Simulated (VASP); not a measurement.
Calculation: PBEsol GGA, VASP's PBE PAW potentials (set 64) (plane waves; VASP 6.6.1).

A VASP calculation is set up with these files.

POSCAR:
```
ZnF2
1.0
  4.3831698553   0.0000000000   0.0000000000
  0.0000000000   4.3831698553   0.0000000000
  0.0000000000   0.0000000000   3.0514108169
Zn F
2 4
Cart
  0.0000000000   0.0000000000   0.0000000000
  2.1915849277   2.1915849277   1.5257054084
  1.3289903973   1.3289903973   0.0000000000
  3.5205753250   0.8625945303   1.5257054084
  0.8625945303   3.5205753250   1.5257054084
  3.0541794580   3.0541794580   0.0000000000
```

**INCAR**
```
# general
SYSTEM =ZnF2
PREC   =Accurate
ENCUT  =620   # plane-wave cut-off (eV)
LREAL  =F
LASPH  =T

# electronic loop
EDIFF  =1E-6   # SCF stop (eV)
NELM   =100   # most electronic steps
ALGO   =Normal   # blocked Davidson
LMAXMIX=4   # l cut-off of mixed one-centre charges

# smearing
ISMEAR =0
SIGMA  =0.05   # width (eV)

# functional
GGA    =PS

# ions
IBRION =2
NSW    =40
ISIF   =3   # ions, shape and volume
EDIFFG =-0.02   # ionic stop
PSTRESS=300

# output
LWAVE  =F
LCHARG =F
```

KPOINTS:
```
kpoints
0
G
5 5 7
```

POTCAR, in this order: Zn F (PBE.64 set). Program: vasp_std.

Output of the run:

File OSZICAR:
```
       N       E                     dE             d eps       ncg     rms          rms(c)
DAV:   1     0.643464281488E+03    0.64346E+03   -0.31130E+04  1535   0.273E+03
DAV:   2     0.436261712751E+02   -0.59984E+03   -0.57518E+03  1615   0.606E+02
DAV:   3    -0.243374992717E+02   -0.67964E+02   -0.67579E+02  1691   0.208E+02
DAV:   4    -0.258646697404E+02   -0.15272E+01   -0.15253E+01  1754   0.327E+01
DAV:   5    -0.258777517443E+02   -0.13082E-01   -0.13081E-01  1691   0.305E+00    0.201E+01
DAV:   6    -0.237451935386E+02    0.21326E+01   -0.61102E+00  2511   0.399E+01    0.132E+01
DAV:   7    -0.238142210951E+02   -0.69028E-01   -0.16691E+00  1551   0.974E+00    0.668E+00
DAV:   8    -0.238157554613E+02   -0.15344E-02   -0.35626E-01  2314   0.133E+01    0.107E+00
DAV:   9    -0.237934078029E+02    0.22348E-01   -0.95072E-02  2459   0.104E+01    0.231E-01
DAV:  10    -0.237956830651E+02   -0.22753E-02   -0.26026E-02  2256   0.186E+00    0.171E-01
DAV:  11    -0.237952744117E+02    0.40865E-03   -0.22380E-03  2331   0.119E+00    0.458E-02
DAV:  12    -0.237953448361E+02   -0.70424E-04   -0.55503E-04  1689   0.209E-01    0.234E-02
DAV:  13    -0.237953367277E+02    0.81084E-05   -0.25501E-05  2084   0.112E-01    0.134E-02
DAV:  14    -0.237953349610E+02    0.17668E-05   -0.14089E-05  1705   0.365E-02    0.238E-03
DAV:  15    -0.237953348121E+02    0.14889E-06   -0.53444E-07   975   0.256E-02
   1 F= -.12818226E+02 E0= -.12818226E+02  d E =-.128182E+02
```

**OUTCAR**
```
------------------------ aborting loop because EDIFF is reached ----------------------------------------
  FORCE on cell =-STRESS in cart. coord.  units (eV):
  Direction    XX          YY          ZZ          XY          YZ          ZX
  --------------------------------------------------------------------------------------
  Total       10.9199253     10.9199253     10.9107165      0.0000000      0.0000000      0.0000000
  in kB      298.4372081    298.4372081    298.1855346      0.0000000      0.0000000      0.0000000
  external PRESSURE =      -1.6466831 kB  Pullay stress =     300.0000000 kB
  volume of cell :       58.62
      direct lattice vectors                 reciprocal lattice vectors
     4.383169855  0.000000000  0.000000000     0.228145391  0.000000000  0.000000000
     0.000000000  4.383169855  0.000000000     0.000000000  0.228145391  0.000000000
     0.000000000  0.000000000  3.051410817     0.000000000  0.000000000  0.327717263
 POSITION                                       TOTAL-FORCE (eV/Angst)
 -----------------------------------------------------------------------------------
      0.00000      0.00000      0.00000        -0.000000      0.000000     -0.000000
      2.19158      2.19158      1.52571        -0.000000      0.000000     -0.000000
      1.32899      1.32899      0.00000         0.003589      0.003589      0.000000
      3.52058      0.86259      1.52571         0.003589     -0.003589     -0.000000
      0.86259      3.52058      1.52571        -0.003589      0.003589      0.000000
      3.05418      3.05418      0.00000        -0.003589     -0.003589     -0.000000
 -----------------------------------------------------------------------------------
    total drift:                                0.000000      0.000000      0.000000
  FREE ENERGIE OF THE ION-ELECTRON SYSTEM (eV)
  ---------------------------------------------------
  free  energy   TOTEN  =       -23.7953348121 eV

  energy  without entropy=      -23.7953348121  energy(sigma->0) =      -23.79533481
  enthalpy is  TOTEN    =       -12.8182263595 eV   P V=       10.9771084526

 reached required accuracy - stopping structural energy minimisation
```
(Selected blocks of OUTCAR.)

The compound is ZnF2 in the rutile structure. It was relaxed first under an external pressure of 30 GPa.
